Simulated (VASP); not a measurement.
Given:

```xyz
2
Lattice="0.0000 2.7593 2.7593 2.7593 0.0000 2.7593 2.7593 2.7593 0.0000" Properties=species:S:1:pos:R:3 pbc="T T T"
Sn     2.7593     2.7593     2.7593
P      0.0000     0.0000     0.0000
```

All values below come from PBEsol GGA, VASP's PBE PAW potentials (set 64) (plane waves; VASP). Numerical set-up: 480 eV cut-off, 10×10×10 Γ-centred mesh, first-order Methfessel-Paxton smearing of 0.10 eV, potentials Sn_d P.

Each relaxation starts from this cell; other phases were not tried.

Q: The cell is relaxed at 1 GPa. What happens?

A: The volume per atom goes from 21.01 to 20.77 Å³ (-1.1 %), and the cell becomes a = 5.498 Å, b = 5.498 Å, c = 5.498 Å, α = 90.00°, β = 90.00°, γ = 90.00°, space group Fm-3m.

Q: The cell is relaxed at 5 GPa. What happens?

A: The volume per atom goes from 21.01 to 19.92 Å³ (-5.2 %), and the cell becomes a = b = c = 5.422 Å, α = β = γ = 90.00°, space group Fm-3m.

Failed runs are left out, and for metals the shear rows, which the mesh's noise covers.

The structure comes from a computed database's SnP entry (Fm-3m); how it stands against other phases isn't given here. The electron count is odd and the run is not spin-polarised, which forces a metal.
